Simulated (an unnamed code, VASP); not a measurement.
## ZnSe: VASP beside the unnamed code

One calculation is typed for both programs; each brings its own data sets. How far apart do they land? The cell is generated by rule, not measured, and may not be a known phase. The structure shown is the end of the unnamed-code relaxation below.

Calculated with the unnamed code; plane waves, with VASP 6.6.1 beside it; PBE.

The structure was built from a prototype and need not be the compound's stable phase.

## Step 1: Starting point

It takes space group I-4m2 (No. 119, tetragonal). The conventional cell has a = 4.130 Å, b = 4.130 Å, c = 5.607 Å, α = 90.00°, β = 90.00°, γ = 90.00°. Zn has 4 Se at 2.50 Å nearest. Nearest to Se lie 4 Zn at 2.50 Å. Farther neighbours and most contacts between anions are not listed.

## Step 2: unnamed code: relaxation, PBE

The unnamed code runs on its default PAW (the set named soft_2) files.

This run makes the geometry at which the two programs are then compared.

Contents of input.yaml:

```yaml
crystal:
  lattice:
    - [4.13, 0.0, 0.0]
    - [0.0, 4.13, 0.0]
    - [0.0, 0.0, 5.6695085912]
  atoms:
    - { symbol: Zn, position: [0.0, 0.0, 0.0] }
    - { symbol: Se, position: [0.5, 0.0, 0.25] }
    - { symbol: Zn, position: [0.5, 0.5, 0.5] }
    - { symbol: Se, position: [0.0, 0.5, 0.75] }
kpoints:
  mp_grid: { grid: [6, 6, 4] }
scf:
  occupations: { method: fixed }
  max_iter: 120
hamiltonian:
  xc: pbe
output: {}
relax:
  f_tol: 0.01
  max_steps: 40
  cell: { fix: [a, b, angles] }
```

Run with:

```bash
$ dft run input.yaml --threads 4 --pin off --max-ram 10240MiB --backend cpu --events-out ev --progress --plain --runs-dir out
```

Numbers of over 12 decimals in the logs are rounded to 6 here.

Output:

```text
Engine: dft, aarch64-unknown-linux-gnu
Pseudopotentials: kind: paw
Pseudopotential: Zn, paw, valence charge 12, recommended cutoff 420 eV (normal), Zn.paw
Pseudopotential: Se, paw, valence charge 16, recommended cutoff 420 eV (normal), Se.paw
Functional definition: PBE
  parameter kappa = 0.804
  parameter beta = 0.066725
  exchange = pbe_x(kappa = kappa, mu = beta*pi^2/3)
  correlation = pbe_c(beta = beta)
Crystal: 4 atoms, lattice volume = 96.704 Å³
Basis set: ecut = 420 eV, 1891 PW (Γ), exchange–correlation on 60×60×80 points (8 copies of the dense FFT grid, shifted against one another)
Bands: 34, of which v1, the nominal top of the filled ones, is band 28 counted from 1 (27 counted from 0)
Symmetry: 16 space group operations
Space group: I-4m2 (ITA 119), of the structure as read, at distance tolerance 4.6e-5 Å
k-points: 30 of 144 (time reversal used)
Non-local potential: Zn, projectors of the file, l = 0: 2, l = 1: 2, l = 2: 3, l = 3: 1
Non-local potential: Se, projectors of the file, l = 0: 2, l = 1: 2, l = 2: 3, l = 3: 1
PAW form: soft (Blöchl's): semilocal exchange-correlation on the pseudo side does not see the compensation charge
PAW one-centre angular grid: Zn, 590 points (default); XC on 64 Gauss nodes
PAW one-centre angular grid: Se, 590 points (default); XC on 64 Gauss nodes
Initial density: superposition of atomic densities (neutral atoms: chi_scale 0, normalization atom), corrected by the library's trained network
Initial wavefunctions: pseudopotential atomic-orbital guess
Functional: x = pbe(κ = 0.804, μ = 0.219515), c = pbe(β = 0.066725)
SCF iter   1: F=—  HF=-17579.053227 eV  |F-HF|=—  |Δ(HF+E_count)|=         —  Δρ=7.73e-4  dr2=9.74e-4  ethr=1.77e-3  ⟨swp⟩=4.9  Hψ=3763  notcnv=0  defer=112
preconditioner: auto → Resta (q_TF=auto, 2.491 Å⁻¹)  ε∞=5.3  [insulator: Δε(μ)=0.975 eV  Ē_g=10.883 eV  n_scr=28 (ndim 8)  ℏωp=22.7 eV  f_vac=0.136  ε∞_Penn≈5.3]
SCF iter   2: F=—  HF=-17579.053027 eV  |F-HF|=—  |Δ(HF+E_count)|=   2.00e-4  Δρ=4.80e-4  dr2=3.41e-4  ethr=1.74e-6  ⟨swp⟩=2.0  Hψ=1547  notcnv=0  defer=120
SCF iter   3: F=—  HF=-17579.053099 eV  |F-HF|=—  |Δ(HF+E_count)|=   7.18e-5  Δρ=3.72e-4  dr2=6.69e-5  ethr=6.09e-7  ⟨swp⟩=2.0  Hψ=1561  notcnv=0  defer=90
automatic band count: iteration 3 solves 33 bands in place of 34: the levels show a gap, and the empty bands left out lie too high to hold charge; the band table lists the bands solved (type scf.n_extra_bands for more)
SCF iter   4: F=—  HF=-17579.053063 eV  |F-HF|=—  |Δ(HF+E_count)|=   3.58e-5  Δρ=1.04e-4  dr2=1.04e-5  ethr=1.19e-7  ⟨swp⟩=2.0  Hψ=1441  notcnv=0  defer=29
SCF iter   5: F=—  HF=-17579.053070 eV  |F-HF|=—  |Δ(HF+E_count)|=   7.08e-6  Δρ=3.88e-5  dr2=3.14e-6  ethr=1.85e-8  ⟨swp⟩=2.2  Hψ=1476  notcnv=0  defer=35
SCF iter   6: F=—  HF=-17579.053073 eV  |F-HF|=—  |Δ(HF+E_count)|=   3.20e-6  Δρ=1.13e-5  dr2=1.95e-7  ethr=5.62e-9  ⟨swp⟩=2.0  Hψ=1501  notcnv=0  defer=64
SCF iter   7: F=-17579.053074 eV  HF=-17579.053074 eV  |F-HF|=1.36e-8  |Δ(HF+E_count)|=   4.27e-7  Δρ=4.33e-6  dr2=3.18e-8  ethr=1.79e-10  ⟨swp⟩=4.1  Hψ=3632  notcnv=0
SCF 1 converged in 7 iterations: F = -17579.053074 eV  dr2 = 3.18e-8
  greatest PAW one-centre occupation: 1.000 electrons in one spin orbital (limit 2), on the Se atom at site 3 (counted from 0), in its partial waves of l = 2
relax step   1: F+E_penalty+E_count = -17579.05307361 eV  Δ(F+E_penalty+E_count) = +0.000e0 eV  max|allowed force component| = 4.337e-17 eV/Å  Δτ_max = 0.0000 Å  P = -1.410 GPa  Ω = 96.704 Å³  fix = [a, b, alpha, beta, gamma]  reactions: a -1.728, b -1.728 GPa  (7 SCF iters, dr2 threshold 1.00e-7 eV, accepted)
[...]
relax step   2: F+E_penalty+E_count = -17579.05571765 eV  Δ(F+E_penalty+E_count) = -2.644e-3 eV  max|allowed force component| = 1.201e-16 eV/Å  Δτ_max = 0.0000 Å  P = -0.998 GPa  Ω = 95.910 Å³  energy of the carried Pulay correction = +2.425e-4 eV  fix = [a, b, alpha, beta, gamma]  reactions: a -1.400, b -1.400 GPa  (5 SCF iters, dr2 threshold 4.00e-7 eV, accepted)
[...]
relax step   3: F+E_penalty+E_count = -17579.05595858 eV  Δ(F+E_penalty+E_count) = -2.409e-4 eV  max|allowed force component| = 7.069e-17 eV/Å  Δτ_max = 0.0000 Å  P = -0.856 GPa  Ω = 95.645 Å³  energy of the carried Pulay correction = +3.241e-4 eV  fix = [a, b, alpha, beta, gamma]  reactions: a -1.286, b -1.286 GPa  (5 SCF iters, dr2 threshold 9.40e-8 eV, accepted)
[...]
relax step   4: F+E_penalty+E_count = -17579.05563376 eV  Δ(F+E_penalty+E_count) = +3.248e-4 eV  max|allowed force component| = 7.134e-17 eV/Å  Δτ_max = 0.0000 Å  P = -0.857 GPa  Ω = 95.645 Å³  fix = [a, b, alpha, beta, gamma]  reactions: a -1.286, b -1.286 GPa  stress off target by 1.69e-3 GPa on what of the cell is left free  SCF on the basis re-selected at this cell (its energy is not comparable with the rows above)  (7 SCF iters)
basis re-selected at this cell: Δ(F+E_penalty+E_count) = +3.248e-4 eV, ΔP = -0.000 GPa vs the last step (what re-selecting the basis moved, of the pressure what is left beyond the Pulay correction that the steps carried, after the strain that the cell walked since its last selection, with what the two solves' SCF thresholds leave and, on support functions, any second-order correction that the steps lacked; it is no m [...]
SCF converged after 7 iterations
Free energy (F): -17579.055634 eV
Harris-Foulkes:  -17579.055634 eV  (|F-HF|=1.09e-11)
Internal energy: -17579.055634 eV  (E = F + TS)
E sigma→0 (E₀):  -17579.055634 eV
Fermi energy:    6.205396 eV
--- Per-component energies (eV) ---
  E_band       = -792.330347
  E_kinetic    = 497.968305
  E_local      = -8927.275798  (includes V_loc(G=0)·N_el)
  E_nonlocal   = 37.716319
  E_hartree    = 4128.267862
  E_xc         = -481.611623
  E_vxc        = -298.710571  (∫ρ·V_xc dr)
  E_paw        = -7479.963378  (= ΣΔE_a)
  E_vpaw       = -358.562431  (= ΣTr[D̂ρ^β])
  E_aug_tail   = -0.001875  (compensation charges beyond the density's cutoff)
  E_ewald      = -5354.155447
  E_smearing   = -0.000000  (= −TS)
  E_closure    = 0.000000  (closes the sum)
  Σ components = -17579.055634   (vs F -17579.055634, Δ=0.00e0)
--- Forces (eV/Å), atoms counted from 1 ---
  atom   1  Zn     0.00000000    -0.00000000     0.00000000
  atom   2  Se    -0.00000000     0.00000000    -0.00000000
  atom   3  Zn     0.00000000    -0.00000000     0.00000000
  atom   4  Se    -0.00000000     0.00000000    -0.00000000
  max |Σ_I F_I| component: 2.06e-16 eV/Å
--- Stress (GPa, compression-positive) ---
       -1.285627      -0.000000      -0.000000
       -0.000000      -1.285627      -0.000000
       -0.000000       0.000000       0.001691
  P = ⅓ Tr σ = -0.8565 GPa (-8.565 kbar)
--- Relaxed structure (3 steps of the walk, 3 accepted, 1 SCFs on fresh bases) ---
  F+E_penalty+E_count = -17579.05563376 eV   max|allowed force component| = 7.134e-17 eV/Å   (the final SCF, on the basis selected at the relaxed cell)
  cell:  # Å, volume = 95.6448 Å³
    - [4.13, 0.0, 0]
    - [0.0, 4.13, 0]
    - [0, 0, 5.607396]
  atoms:
    - { symbol: Zn, position: [0, 0, 0] }
    - { symbol: Se, position: [0.5, 0, 0.25] }
    - { symbol: Zn, position: [0.5, 0.5, 0.5] }
    - { symbol: Se, position: [0, 0.5, 0.75] }
```

The job ended after 8.4 s (4 threads of Arm Neoverse V1, shared host; peak memory 0.47 GiB).

## Step 3: VASP: single point, PBE

The same cell, functional and mesh now go to VASP, with its own data sets.

Lines of VASP's logs that name or quote its potential files are left out.

Contents of INCAR:

```
SYSTEM = ZnSe
PREC = Accurate
ENCUT = 500
EDIFF = 1E-06
NELM = 120
ISMEAR = 0
SIGMA = 0.01
LREAL = .FALSE.
ALGO = Normal
GGA = PE
NBANDS = 24
LORBIT = 11
LWAVE = .FALSE.
LCHARG = .FALSE.
ISIF = 2
LASPH = .TRUE.
GGA_COMPAT = .FALSE.
EFERMI = MIDGAP
```

Contents of POSCAR:

```
ZnSe
1.0
    4.1300000000      0.0000000000      0.0000000000
    0.0000000000      4.1300000000      0.0000000000
    0.0000000000      0.0000000000      5.6073963418
Zn Se
2 2
Direct
    0.0000000000      0.0000000000      0.0000000000
    0.5000000000      0.5000000000      0.5000000000
    0.5000000000      0.0000000000      0.2500000000
    0.0000000000      0.5000000000      0.7500000000
```

Contents of KPOINTS:

```
Automatic mesh
0
Gamma
6 6 4
0 0 0
```

PAW data sets: Zn and Se (PBE family, release 64).

Run with:

```bash
$ mpirun -np 1 vasp_std
```

Output:

```text
[banner, memory and clock lines left out]
running    1 mpi-ranks, on    1 nodes
 distrk:  each k-point on    1 cores,    1 groups
 distr:  one band on    1 cores,    1 groups

 POSCAR found type information on POSCAR ZnSe
 POSCAR found :  2 types and       4 ions
 LDA part: xc-table for (Slater+PW92), standard interpolation
 POSCAR, INCAR and KPOINTS ok, starting setup
 FFT: planning ... GRIDC
 FFT: planning ... GRID_SOFT
 FFT: planning ... GRID
 WAVECAR not read
 entering main loop
       N       E                     dE             d eps       ncg     rms          rms(c)
DAV:   1     0.218903448589E+03    0.21890E+03   -0.16757E+04  1440   0.164E+03
DAV:   2     0.593983127025E+01   -0.21296E+03   -0.20630E+03  1528   0.338E+02
DAV:   3    -0.123534987994E+02   -0.18293E+02   -0.18217E+02  1824   0.997E+01
DAV:   4    -0.126322280211E+02   -0.27873E+00   -0.27864E+00  1528   0.131E+01
DAV:   5    -0.126342724110E+02   -0.20444E-02   -0.20442E-02  1808   0.102E+00    0.615E+00
DAV:   6    -0.120648423315E+02    0.56943E+00   -0.14057E+00  2088   0.304E+01    0.475E+00
DAV:   7    -0.120487607656E+02    0.16082E-01   -0.72119E-01  1608   0.522E+00    0.192E+00
DAV:   8    -0.120488232998E+02   -0.62534E-04   -0.17762E-02  1600   0.172E+00    0.609E-01
DAV:   9    -0.120492740220E+02   -0.45072E-03   -0.46084E-03  1872   0.112E+00    0.108E-01
DAV:  10    -0.120493868350E+02   -0.11281E-03   -0.61317E-04  1624   0.368E-01    0.517E-02
DAV:  11    -0.120495079900E+02   -0.12115E-03   -0.21424E-04  1536   0.955E-02    0.115E-02
DAV:  12    -0.120495127670E+02   -0.47770E-05   -0.10246E-05  1992   0.435E-02    0.628E-03
DAV:  13    -0.120495140815E+02   -0.13144E-05   -0.69855E-06  1536   0.216E-02    0.230E-03
DAV:  14    -0.120495140300E+02    0.51478E-07   -0.27466E-07  1008   0.543E-03
   1 F= -.12049514E+02 E0= -.12049514E+02  d E =0.000000E+00
```

Parts of OUTCAR (step 3):

```text
ion  position               nearest neighbor table
   1  0.000  0.000  0.000-   3 2.50   4 2.50   4 2.50   3 2.50
   2  0.500  0.500  0.500-   3 2.50   4 2.50   3 2.50   4 2.50
   3  0.500  0.000  0.250-   1 2.50   2 2.50   2 2.50   1 2.50
   4  0.000  0.500  0.750-   1 2.50   2 2.50   1 2.50   2 2.50

  LATTYP: Found a simple tetragonal cell.
 ALAT       =     4.1300000000
 C/A-ratio  =     1.3577230852

 Subroutine GETGRP returns: Found  8 space group operations
 (whereof  8 operations were pure point group operations)

The static configuration has the point symmetry D_2d.

 Found     30 irreducible k-points:

   k-points           NKPTS =     30   k-points in BZ     NKDIM =     30   number of bands    NBANDS=     24

   dimension x,y,z NGX =    30 NGY =   30 NGZ =   42
   dimension x,y,z NGXF=    60 NGYF=   60 NGZF=   84

   ENCUT  =  500.0 eV  36.75 Ry    6.06 a.u.   7.53  7.53 10.22*2*pi/ulx,y,z

   NELECT =      36.0000    total number of electrons

 k-points in reciprocal lattice and weights: Automatic mesh
   0.00000000  0.00000000  0.00000000       0.007
   0.16666667  0.00000000  0.00000000       0.028
   0.33333333  0.00000000  0.00000000       0.028
   0.50000000  0.00000000  0.00000000       0.014
   0.16666667  0.16666667  0.00000000       0.028
   0.33333333  0.16666667  0.00000000       0.056
   0.50000000  0.16666667  0.00000000       0.028
   0.33333333  0.33333333  0.00000000       0.028
   0.50000000  0.33333333  0.00000000       0.028
[...]
0.50000000  0.33333333  0.50000000       0.028
   0.50000000  0.50000000  0.50000000       0.007

 average (electrostatic) potential at core
       1 -37.3985       2 -37.3985       3 -56.2812       4 -56.2812

 E-fermi :   1.7883

 k-point     1 :       0.0000    0.0000    0.0000
  band No.  band energies     occupation
    ...
     14      -0.9443      2.00000
     15      -0.9443      2.00000
     16       1.1565      2.00000
     17       1.1565      2.00000
     18       1.2882      2.00000
     19       2.2885      0.00000
     20       4.1911      0.00000
     21       4.4086      0.00000
     22       7.0100      0.00000
     23       7.0308      0.00000
    ...

 k-point     2 :       0.1667    0.0000    0.0000
  band No.  band energies     occupation
    ...
     14      -1.4101      2.00000
     15      -0.7766      2.00000
     16      -0.1729      2.00000
     17       0.9030      2.00000
     18       1.0648      2.00000
     19       3.4637      0.00000
     20       4.4485      0.00000
     21       5.4564      0.00000
     22       6.8348      0.00000
     23       7.1991      0.00000
    ...

 k-point     3 :       0.3333    0.0000    0.0000
  band No.  band energies     occupation
    ...
     14      -1.6791      2.00000
     15      -1.6383      2.00000
     16      -0.3292      2.00000
     17      -0.0396      2.00000
     18       0.7605      2.00000
     19       4.5738      0.00000
     20       4.8572      0.00000
     21       7.0489      0.00000
     22       7.2696      0.00000
     23       7.6674      0.00000
    ...

  Total       -0.6583908     -0.6583908      0.1069993      0.0000000      0.0000000      0.0000000
  in kB      -11.0289191    -11.0289191      1.7923796      0.0000000      0.0000000      0.0000000
  external PRESSURE =      -6.7551528 kB  Pullay stress =       0.0000000 kB

  energy-cutoff  :      500.00
  volume of cell :       95.64
      direct lattice vectors                 reciprocal lattice vectors
     4.130000000  0.000000000  0.000000000     0.242130751  0.000000000  0.000000000
     0.000000000  4.130000000  0.000000000     0.000000000  0.242130751  0.000000000
     0.000000000  0.000000000  5.607396342     0.000000000  0.000000000  0.178335887

 POSITION                                       TOTAL-FORCE (eV/Angst)
 -----------------------------------------------------------------------------------
      0.00000      0.00000      0.00000         0.000000      0.000000     -0.000000
      2.06500      2.06500      2.80370        -0.000000     -0.000000      0.000000
      2.06500      0.00000      1.40185        -0.000000      0.000000     -0.000000
      0.00000      2.06500      4.20555        -0.000000      0.000000     -0.000000
 -----------------------------------------------------------------------------------
    total drift:                                0.000000      0.000000      0.000000

  FREE ENERGIE OF THE ION-ELECTRON SYSTEM (eV)
  ---------------------------------------------------
  free  energy   TOTEN  =       -12.0495140300 eV

  energy  without entropy=      -12.0495140300  energy(sigma->0) =      -12.04951403

 total charge
# of ion       s       p       d       tot
------------------------------------------
    1        0.523   0.409   9.782  10.714
    2        0.523   0.409   9.782  10.714
    3        1.438   2.401   0.026   3.865
    4        1.438   2.401   0.026   3.865
--------------------------------------------------
tot          3.923   5.619  19.616  29.159

[... 3 further parts left out ...]
```

The run ends at a pressure of -0.68 GPa.

## Step 4: Side by side

Known differences besides the potentials themselves: fixed occupations in the unnamed code, narrow Gaussian smearing in VASP; the data sets hold 56 valence electrons in the unnamed code (on its default PAW (the set named soft_2) files) and 36 in VASP; the cutoff is 420 eV in the unnamed code and 500 eV in VASP; the unnamed code's pressure holds a Pulay correction, VASP's none. Total energies have different zeros and are not compared.

Compared:

| quantity | unnamed code | VASP | difference |
| --- | --- | --- | --- |
| pressure (GPa) | -0.86 | -0.68 | -0.18 |
| gap on the k mesh (eV) | 0.999 | 1.000 | -0.001 |

A gap on the mesh is an upper bound, since the band edges may lie between its points.

## Step 5: Results

- difference in gap on the k mesh (single point, PBE): -9.1e-4 eV

In words: The difference in gap on the k mesh is -9.1e-4 eV (single point, PBE), within the 0.08 eV picked in this series as the mark of a large difference. The data sets hold unlike numbers of valence electrons (56 in the unnamed code and 36 in VASP), so part of the differences may come from the potentials. How closely two codes agree says nothing of how well the functional describes the real material.

[Lines on the potential files, build, host, timing and source positions are cut from VASP's logs without a mark.]

[Logs are printed without paths, hosts, clocks, repeated set-up lines and the standing remarks that a program may print on its own settings, such as how far it seeks lower states.]

[Hosts, paths, dates, database ids (printed as entryN), source tags and the programs' standing remarks are cut or masked in the printed files.]

[VASP runs that did not converge can be left out without a line of their own.]
